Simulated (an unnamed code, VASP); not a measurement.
## H60C119 (C(110) slab, H on both faces) in two plane-wave programs

Wanted: the spread between two codes on one cell, functional and k mesh. The cell is taken from a series of runs on this material, whose earlier steps may have relaxed, scaled, displaced or heated it; both programs get it as it stands.

Method: plane waves, with VASP 6.6.1 beside it; LDA, in the unnamed code.

### Step 1. Set-up

The cell holds 179 atoms: 119 C and 60 H. Cell: a = 12.611 Å, b = 10.701 Å, c = 15.563 Å, α = 90.0°, β = 90.0°, γ = 90.0°. It derives from C (diamond-structure). As first built, before any earlier steps moved the atoms or strained the cell (in the runner's words): diamond-structure C (a = 3.567 A), (110) slab of 4 atomic planes, 5 x 3 surface cells, H on the broken bonds of both faces; displaced by a Gaussian of 0.02 A. Vacuum lies along c.

### Step 2. The unnamed code: single point, LDA

The unnamed code runs on its default PAW (the set named soft_2) files.

A single point takes one fixed geometry, so differences don't come from the geometry; what else differs is listed under the comparison.

Input file input.yaml:

```yaml
crystal:
  lattice:
    - [12.611249442462075, 0.0, 0.0]
    - [0.0, 10.701000000000002, 0.0]
    - [0.0, 0.0, 15.563337379161068]
  atoms:
    - { symbol: C, position: [0.8999300629517231, 0.16538528446315698, 0.3816245386378967] }
    - { symbol: C, position: [-9.021088412515028e-05, 0.08610254566966409, 0.38161133436272016] }
    - { symbol: C, position: [0.9998704698802902, 1.0003416636143938, 0.45973690353127633] }
    - { symbol: C, position: [0.8998609623191829, 0.2510217567730934, 0.459797261352834] }
    - { symbol: C, position: [0.8998847904433839, 0.16703629601764589, 0.5402945880588608] }
    - { symbol: C, position: [0.9998873522522685, 0.08427898892716564, 0.5402871601788422] }
    - { symbol: C, position: [0.9998428848915017, -0.0014137809699432146, 0.6184378328781154] }
    - { symbol: C, position: [0.8998625333560376, 0.2527260572415762, 0.6184787590082472] }
    - { symbol: C, position: [0.09991901638282256, 0.16531009152375767, 0.3816097899169007] }
    - { symbol: C, position: [0.19990350183900904, 0.08606118928860217, 0.38165290718484834] }
    - { symbol: C, position: [0.1998648439612163, 1.0003239834570932, 0.4597659501508171] }
    - { symbol: C, position: [0.09987503461190665, 0.25099629950786606, 0.45976260380306744] }
    - { symbol: C, position: [0.09987276244518568, 0.16703008939521313, 0.5402683340501231] }
    - { symbol: C, position: [0.1999122427985637, 0.08429624735971686, 0.5402630311497025] }
    - { symbol: C, position: [0.19987601719154438, -0.0013485601586152565, 0.6184561424302294] }
    - { symbol: C, position: [0.0999076449930023, 0.25270262988252773, 0.618427205764988] }
    - { symbol: C, position: [0.8999170982745699, 0.4987748597433414, 0.3816467271250599] }
    - { symbol: C, position: [-0.00014756052644822817, 0.4194425434902433, 0.3816479898521491] }
    - { symbol: C, position: [0.9998497083436827, 0.3337173572961742, 0.4597869740591901] }
    - { symbol: C, position: [0.8998992072840093, 0.584372196300781, 0.45981562440993107] }
    - { symbol: C, position: [0.8998405293459284, 0.5003914299691818, 0.5403324330692671] }
    - { symbol: C, position: [-0.00012852030369490516, 0.41762990722012167, 0.5403266547669275] }
    - { symbol: C, position: [0.9998791450953773, 0.3319037716278529, 0.6184923813909717] }
    - { symbol: C, position: [0.8998481868571099, 0.5860702813531342, 0.6184711205469721] }
    - { symbol: C, position: [0.2998625483383442, 0.16528563114728864, 0.381557065974551] }
    - { symbol: C, position: [0.3998362059555902, 0.08605777079366118, 0.38148419570741215] }
    - { symbol: C, position: [0.39984802139160525, 0.0003828480074605026, 0.45964735839499243] }
    - { symbol: C, position: [0.29988416019208797, 0.25100132294816474, 0.45972137960751597] }
    - { symbol: C, position: [0.29991452108455685, 0.1670772325929661, 0.5402271263817936] }
    - { symbol: C, position: [0.3999166111564119, 0.08435067961587811, 0.5401888989597821] }
    - { symbol: C, position: [0.3999034914365733, 0.9987103758383243, 0.6183071838996937] }
    - { symbol: C, position: [0.2999076822006175, 0.2527176940279844, 0.6184146914999649] }
    - { symbol: C, position: [0.09985318994709423, 0.4986366202475917, 0.3817051904980784] }
    - { symbol: C, position: [0.19985990189389252, 0.4194283339589735, 0.38165881202444796] }
    - { symbol: C, position: [0.19987396036449043, 0.3336999845760091, 0.45977881841299745] }
    - { symbol: C, position: [0.09981600658896568, 0.584316172778419, 0.4598429430423754] }
    - { symbol: C, position: [0.09982813095064236, 0.5003680827011561, 0.5403520252040452] }
    - { symbol: C, position: [0.19988852126828982, 0.4176693067162691, 0.5403160679216055] }
    - { symbol: C, position: [0.19989868361634108, 0.3319651946261782, 0.61845678019866] }
    - { symbol: C, position: [0.09981101133208199, 0.5860344162914267, 0.6184977185033964] }
    - { symbol: C, position: [0.8998582548680961, 0.8319353218713509, 0.3816115944707027] }
    - { symbol: C, position: [0.9998806672667745, 0.7527461218179132, 0.3816616984413258] }
    - { symbol: C, position: [-0.00014303925610344384, 0.6670586108940173, 0.45981087016503597] }
    - { symbol: C, position: [0.8998401532620738, 0.9176716220590097, 0.45975526881684237] }
    - { symbol: C, position: [0.8998760067277382, 0.8337185806632398, 0.5402815781666469] }
    - { symbol: C, position: [0.9998567080362394, 0.7509973291242369, 0.5403213778229212] }
    - { symbol: C, position: [0.9998238106301341, 0.6653072494283848, 0.6184927516107284] }
    - { symbol: C, position: [0.899813834080646, 0.9193909496351658, 0.6184279638302397] }
    - { symbol: C, position: [0.49986615326850214, 0.1653422199156821, 0.38151201555137837] }
    - { symbol: C, position: [0.5998920922010835, 0.08621313721181853, 0.38155762825413936] }
    - { symbol: C, position: [0.5998596636915812, 1.0004543203279963, 0.4596880837429817] }
    - { symbol: C, position: [0.4998609193719723, 0.25108588632672113, 0.4596849829816913] }
[... 22 lines left out ...]
    - { symbol: C, position: [0.799924590810503, 0.08623744368505179, 0.38160344797581075] }
    - { symbol: C, position: [0.7998794267873969, 1.0004507160596998, 0.4597104157286565] }
    - { symbol: C, position: [0.6998734136869224, 0.2511325227108006, 0.45977493132197617] }
    - { symbol: C, position: [0.6998906254192384, 0.16710982106260727, 0.5402822388442137] }
    - { symbol: C, position: [0.7998824601705598, 0.08434328464398844, 0.540264320348332] }
    - { symbol: C, position: [0.7998676907975415, -0.0013423687366946801, 0.618375696294329] }
    - { symbol: C, position: [0.49985170455466243, 0.49872111473157765, 0.38168122354317446] }
    - { symbol: C, position: [0.5998724022058247, 0.4195295052484149, 0.3815992442769469] }
    - { symbol: C, position: [0.5998928105046242, 0.3338268720534854, 0.4597431787663722] }
    - { symbol: C, position: [0.4998577563112164, 0.5843656944524956, 0.4598209420369587] }
    - { symbol: C, position: [0.49984750423214763, 0.500413794972003, 0.540316035973326] }
    - { symbol: C, position: [0.5998401249704289, 0.41774750315456244, 0.5402743058480132] }
    - { symbol: C, position: [0.5998690356519655, 0.3320087254462832, 0.6184008334691662] }
    - { symbol: C, position: [0.4998565854009725, 0.586106877801841, 0.6184673792364956] }
    - { symbol: C, position: [0.2998349753368123, 0.831803263639389, 0.3816276748333726] }
    - { symbol: C, position: [0.3998653708528156, 0.7526401204633728, 0.38161183810689636] }
    - { symbol: C, position: [0.3998597103624858, 0.6670943333401583, 0.4597923897759133] }
    - { symbol: C, position: [0.29987566440983593, 0.9175728128578226, 0.4597597163247082] }
    - { symbol: C, position: [0.29984099958986393, 0.8336732670378884, 0.5403430609851761] }
    - { symbol: C, position: [0.3998589700291557, 0.7510326303084507, 0.5403191275145065] }
    - { symbol: C, position: [0.3998550312198109, 0.665332309889266, 0.6184440935334463] }
    - { symbol: C, position: [0.2999018440516014, 0.9194503024217966, 0.6184595874835142] }
    - { symbol: C, position: [0.6998482649075862, 0.4988010571965511, 0.3816333974102379] }
    - { symbol: C, position: [0.7999107589520517, 0.41961355127206046, 0.38166494960964076] }
    - { symbol: C, position: [0.799878893626208, 0.3338364168008883, 0.45977911610143163] }
    - { symbol: C, position: [0.6998699482276286, 0.5843766902651507, 0.4598024001169204] }
    - { symbol: C, position: [0.6998259581935238, 0.5004471001591351, 0.540345551836099] }
    - { symbol: C, position: [0.7998500032201198, 0.417703574915458, 0.5403519698130519] }
    - { symbol: C, position: [0.7998818493220256, 0.33196948879834093, 0.6184685171275739] }
    - { symbol: C, position: [0.699803819127602, 0.5861681678682379, 0.6184752025506357] }
    - { symbol: C, position: [0.4998644247634465, 0.8319135703943696, 0.38154175295983095] }
    - { symbol: C, position: [0.5998553765104149, 0.7527286597851738, 0.38162496938785995] }
    - { symbol: C, position: [0.5998625646200655, 0.6671286509199252, 0.45982636622015177] }
    - { symbol: C, position: [0.4998519805684801, 0.9176939425657008, 0.4596727774571993] }
    - { symbol: C, position: [0.49981443278009025, 0.833841636004091, 0.5402295036548759] }
    - { symbol: C, position: [0.5998239909364461, 0.7510895557287218, 0.5402725832440229] }
    - { symbol: C, position: [0.5998040075362502, 0.6654292866575025, 0.618457774013155] }
    - { symbol: C, position: [0.49989269485994087, 0.9195314988677878, 0.6183665449968574] }
    - { symbol: C, position: [0.6998725396220635, 0.8319896633580757, 0.38155224864117726] }
    - { symbol: C, position: [0.7998819576653711, 0.752710943733413, 0.38159760704819773] }
    - { symbol: C, position: [0.7998760862676266, 0.6670457528138708, 0.4597674761503311] }
    - { symbol: C, position: [0.6998826001701051, 0.9177289422822877, 0.4596337974801931] }
    - { symbol: C, position: [0.6998522715463776, 0.8337981139342976, 0.5401775069545715] }
    - { symbol: C, position: [0.7998543473904005, 0.7510085244067078, 0.54027583742675] }
    - { symbol: C, position: [0.7998382193224445, 0.6653466905104697, 0.6184678038347498] }
    - { symbol: C, position: [0.6998656904420755, 0.9194641988244332, 0.6182834184346526] }
    - { symbol: H, position: [0.8999821596387824, 0.2219802609189489, 0.32222855318265986] }
    - { symbol: H, position: [-0.00013190460890913946, 0.029691693295636135, 0.32214002110350487] }
    - { symbol: H, position: [0.99976668150611, 0.0551280768839478, 0.6778605192284015] }
    - { symbol: H, position: [0.8999193226105856, 0.196294678562665, 0.6779702988242187] }
    - { symbol: H, position: [0.09989106327673862, 0.22183970527293131, 0.32218849660433685] }
    - { symbol: H, position: [0.19999041565920603, 0.02955785456231804, 0.3222189147144454] }
    - { symbol: H, position: [0.19970996638005603, 0.055095209884874416, 0.6779143326180159] }
    - { symbol: H, position: [0.0999706209581404, 0.1961036423833298, 0.6778224979121177] }
    - { symbol: H, position: [0.8999553965009036, 0.5553119801401614, 0.3222265402951641] }
    - { symbol: H, position: [0.9998760110152599, 0.3629895439000016, 0.3222104783779631] }
    - { symbol: H, position: [0.9999194901597407, 0.38841351613777503, 0.6779167114590231] }
    - { symbol: H, position: [0.8998022555828044, 0.5295123987097746, 0.6778826279252061] }
    - { symbol: H, position: [0.2996824517482311, 0.22178794179749073, 0.3220996218157358] }
    - { symbol: H, position: [0.39991600279126327, 0.029457263269457145, 0.32207547408175086] }
    - { symbol: H, position: [0.39988329108430276, 0.055185924916960456, 0.6777446498037948] }
    - { symbol: H, position: [0.2998299859262563, 0.1961078484118141, 0.6778073209120167] }
    - { symbol: H, position: [0.09982429595609928, 0.5552173359465191, 0.32229996007465395] }
    - { symbol: H, position: [0.1996968765722401, 0.36306132124614404, 0.3221405256105648] }
    - { symbol: H, position: [0.1999139844168054, 0.3884609212263473, 0.6778989255231145] }
    - { symbol: H, position: [0.09980368267359527, 0.5296181513431304, 0.6779681521294165] }
    - { symbol: H, position: [0.8998208024014474, 0.8883056203509156, 0.3221092668741396] }
    - { symbol: H, position: [0.9999491463119664, 0.6962841250454818, 0.32220549503027185] }
    - { symbol: H, position: [0.999815151215267, 0.7219695130735798, 0.6778750680368275] }
    - { symbol: H, position: [0.899608682914044, 0.8630023133210151, 0.6779306573848688] }
    - { symbol: H, position: [0.4997524710070367, 0.22176483564186264, 0.3220237152929973] }
    - { symbol: H, position: [0.6000803465329178, 0.029770630821203743, 0.32206351138172046] }
    - { symbol: H, position: [0.600087741593396, 0.05519517280367119, 0.6777977967920795] }
    - { symbol: H, position: [0.49983049034057464, 0.19618301442766312, 0.6777591627690003] }
    - { symbol: H, position: [0.2997175496540291, 0.5551630648131279, 0.32219677881399467] }
    - { symbol: H, position: [0.3999789060758179, 0.3628545006419464, 0.3222881844579675] }
    - { symbol: H, position: [0.39994780083461623, 0.3884463999923586, 0.6779292401750152] }
    - { symbol: H, position: [0.2999798934044733, 0.5296199719844692, 0.6778641932513104] }
    - { symbol: H, position: [0.09972595242508796, 0.8884204910434119, 0.32220183190815604] }
    - { symbol: H, position: [0.19980344859950797, 0.6960653680342092, 0.3221693348543667] }
    - { symbol: H, position: [0.1997005144832661, 0.721870334337871, 0.677897178346678] }
    - { symbol: H, position: [0.10007909414101732, 0.8628831215660412, 0.6779196228721546] }
    - { symbol: H, position: [0.6999313688143908, 0.22197214136368973, 0.3222139158783639] }
    - { symbol: H, position: [0.7998116385214169, 0.029828005809497047, 0.3221085945163551] }
    - { symbol: H, position: [0.7998885710525646, 0.055158057130636325, 0.6778155089306569] }
    - { symbol: H, position: [0.6998087854005626, 0.19627252969061806, 0.6778424078534665] }
    - { symbol: H, position: [0.4997737226254878, 0.5551859589272936, 0.3222357673462103] }
    - { symbol: H, position: [0.5998047988732025, 0.3629570948075924, 0.3221952938504204] }
    - { symbol: H, position: [0.5999188868689975, 0.3886010483541053, 0.6778010431695897] }
    - { symbol: H, position: [0.500067401263989, 0.5296758288623078, 0.6779372044776079] }
    - { symbol: H, position: [0.299765865066484, 0.8880943262970838, 0.3221005781521392] }
    - { symbol: H, position: [0.3997181863561529, 0.6959649281907949, 0.3222603358709383] }
    - { symbol: H, position: [0.39977181079494534, 0.7218981700170839, 0.6778480768296815] }
    - { symbol: H, position: [0.3001725456529569, 0.8629334644767025, 0.677919658145674] }
    - { symbol: H, position: [0.6999273418808417, 0.5554803239433639, 0.32227034743527155] }
    - { symbol: H, position: [0.7999862403617056, 0.36326751534870894, 0.3221669403110039] }
    - { symbol: H, position: [0.7998921484747507, 0.38847084199548043, 0.6779181473923801] }
    - { symbol: H, position: [0.6997704902522902, 0.5295348136959068, 0.6778399751174617] }
    - { symbol: H, position: [0.49987597784061943, 0.888377626237597, 0.322071347361407] }
    - { symbol: H, position: [0.5999193051504375, 0.6961283501099439, 0.3222392194472524] }
    - { symbol: H, position: [0.5996592981001599, 0.7218499425319947, 0.6779423095359378] }
    - { symbol: H, position: [0.49974268289727997, 0.8630068609802408, 0.6777870674906525] }
    - { symbol: H, position: [0.6998191510061337, 0.8885138675390215, 0.3221219901675643] }
    - { symbol: H, position: [0.7998551314772543, 0.6961683272351309, 0.3221807292473054] }
    - { symbol: H, position: [0.8000182247407219, 0.7218963960957963, 0.6778662997639656] }
    - { symbol: H, position: [0.6996707550857626, 0.8628622117938883, 0.677636589087941] }
kpoints:
  mp_grid:
    grid: [1, 1, 1]
hamiltonian:
  xc: lda
scf:
  occupations:
    method: gaussian
    width: 0.025
output:
  forces: true
  eigenvalues: true
```

Launch:

```console
> python scan.py
```

This run, without the script's others, took 3.9 min on 4 threads of Arm Neoverse V2, shared host.

### Step 3. VASP: single point, LDA

The same cell, functional (in two slightly different forms), mesh and smearing now go to VASP, with its own data sets.

Lines of VASP's logs that name or quote its potential files are left out.

Input file INCAR:

```
SYSTEM = H60C119
PREC = Accurate
ENCUT = 520
EDIFF = 1E-06
NELM = 120
ISMEAR = 0
SIGMA = 0.025
LREAL = Auto
ALGO = Normal
GGA = PW92
NBANDS = 393
LORBIT = 11
LWAVE = .FALSE.
LCHARG = .FALSE.
ISIF = 2
LASPH = .TRUE.
GGA_COMPAT = .FALSE.
```

Input file POSCAR:

```
H60C119
1.0
   12.6112490000      0.0000000000      0.0000000000
    0.0000000000     10.7010000000      0.0000000000
    0.0000000000      0.0000000000     15.5633370000
C H
119 60
Direct
    0.8999300000      0.1653850000      0.3816250000
    0.9999100000      0.0861030000      0.3816110000
    0.9998700000      0.0003420000      0.4597370000
    0.8998610000      0.2510220000      0.4597970000
    0.8998850000      0.1670360000      0.5402950000
    0.9998870000      0.0842790000      0.5402870000
    0.9998430000      0.9985860000      0.6184380000
    0.8998630000      0.2527260000      0.6184790000
    0.0999190000      0.1653100000      0.3816100000
    0.1999040000      0.0860610000      0.3816530000
    0.1998650000      0.0003240000      0.4597660000
    0.0998750000      0.2509960000      0.4597630000
    0.0998730000      0.1670300000      0.5402680000
    0.1999120000      0.0842960000      0.5402630000
    0.1998760000      0.9986510000      0.6184560000
    0.0999080000      0.2527030000      0.6184270000
    0.8999170000      0.4987750000      0.3816470000
    0.9998520000      0.4194430000      0.3816480000
    0.9998500000      0.3337170000      0.4597870000
    0.8998990000      0.5843720000      0.4598160000
    0.8998410000      0.5003910000      0.5403320000
    0.9998710000      0.4176300000      0.5403270000
    0.9998790000      0.3319040000      0.6184920000
    0.8998480000      0.5860700000      0.6184710000
    0.2998630000      0.1652860000      0.3815570000
    0.3998360000      0.0860580000      0.3814840000
    0.3998480000      0.0003830000      0.4596470000
    0.2998840000      0.2510010000      0.4597210000
    0.2999150000      0.1670770000      0.5402270000
    0.3999170000      0.0843510000      0.5401890000
[... 143 atom lines left out ...]
    0.5996590000      0.7218500000      0.6779420000
    0.4997430000      0.8630070000      0.6777870000
    0.6998190000      0.8885140000      0.3221220000
    0.7998550000      0.6961680000      0.3221810000
    0.8000180000      0.7218960000      0.6778660000
    0.6996710000      0.8628620000      0.6776370000
```

Input file KPOINTS:

```
Automatic mesh
0
Gamma
1 1 1
0 0 0
```

The projector-augmented-wave data sets are C and H (LDA family, release 64).

Launch:

```console
> export OMP_NUM_THREADS=3
> mpirun -np 1 vasp_gam
```

What it wrote:

```text
[banner, memory and clock lines left out]
running    1 mpi-ranks, on    1 nodes
[...]
Offloading initialized ...    1 GPUs detected
[...]
|                                                                             |
|               ----> ADVICE to this user running VASP <----                  |
|                                                                             |
|     You enforced a specific xc type in the INCAR file but a different       |
|     [... a line on the potential file left out ...]
|     I HOPE YOU KNOW WHAT YOU ARE DOING!                                     |
|                                                                             |

 LDA part: xc-table for (Slater(with rela. corr.)+PW92), standard interpolation
 POSCAR, INCAR and KPOINTS ok, starting setup
[...]
entering main loop
       N       E                     dE             d eps       ncg     rms          rms(c)
DAV:   1     0.485742834323E+04    0.48574E+04   -0.27575E+05   802   0.127E+03
DAV:   2    -0.867283729648E+03   -0.57247E+04   -0.54010E+04  1116   0.314E+02
DAV:   3    -0.148759145358E+04   -0.62031E+03   -0.61408E+03  1020   0.107E+02
DAV:   4    -0.150846267009E+04   -0.20871E+02   -0.20800E+02  1084   0.220E+01
[...]
DAV:  35    -0.141475520101E+04   -0.61879E-05   -0.59866E-07   620   0.768E-04    0.956E-03
DAV:  36    -0.141475520294E+04   -0.19292E-05   -0.24437E-07   652   0.432E-04    0.683E-03
DAV:  37    -0.141475520373E+04   -0.79311E-06   -0.62110E-07   652   0.334E-04
   1 F= -.14147552E+04 E0= -.14147380E+04  d E =-.344788E-01
```

From OUTCAR (step 3):

```text
  FREE ENERGIE OF THE ION-ELECTRON SYSTEM (eV)
  ---------------------------------------------------
  free  energy   TOTEN  =     -1414.7552037302 eV

  energy  without entropy=    -1414.7207249187  energy(sigma->0) =    -1414.73796432
```

### Step 4. Side by side

Known differences besides the potentials themselves: the two LDA forms differ slightly; VASP's log shows a relativistic correction to its local exchange, the unnamed code's none; the unnamed code takes its cutoff from its data sets, VASP runs at 520 eV. Total energies have different zeros and are not compared.

Forces on 7 of the 179 atoms, those with the largest forces and the largest differences (eV/Å; atoms numbered as in POSCAR):

| atom | unnamed code x, y, z | VASP x, y, z |
| --- | --- | --- |
| C54 | 0.298, 0.891, 1.147 | 0.291, 0.895, 1.141 |
| C56 | 1.267, -0.621, -0.006 | 1.260, -0.620, 0.004 |
| C76 | 0.008, 0.744, 1.475 | 0.013, 0.749, 1.476 |
| C77 | -0.026, -1.721, -1.825 | -0.022, -1.681, -1.813 |
| C78 | -0.287, 0.904, 1.143 | -0.290, 0.913, 1.144 |
| C86 | -1.807, 1.452, -0.743 | -1.789, 1.421, -0.732 |
| C102 | 1.802, 1.452, -0.700 | 1.786, 1.416, -0.692 |

The forces differ by 11 meV/Å r.m.s., which is 4.3 % of the r.m.s. force of 0.260 eV/Å (both taken over all components). Where the cell holds vacuum, a pressure given here is an average over it and none of the material.

### Step 5. Summary of results

```json
{
 "r.m.s. force difference (single point, LDA)": "4.3 % of the r.m.s. force"
}
```

**Reading.** The r.m.s. force difference is 4.3 % of the r.m.s. force (single point, LDA), beyond the 3 % picked in this series as the mark of a large difference. How closely two codes agree says nothing of how well the functional describes the real material.

[Lines on the potential files, build, host, timing and source positions are cut from VASP's logs without a mark.]

[Logs are printed without paths, hosts, clocks, repeated set-up lines and the standing remarks that a program may print on its own settings, such as how far it seeks lower states.]

[Hosts, paths, dates, database ids (printed as entryN), source tags and the programs' standing remarks are cut or masked in the printed files.]

[VASP runs that did not converge can be left out without a line of their own.]
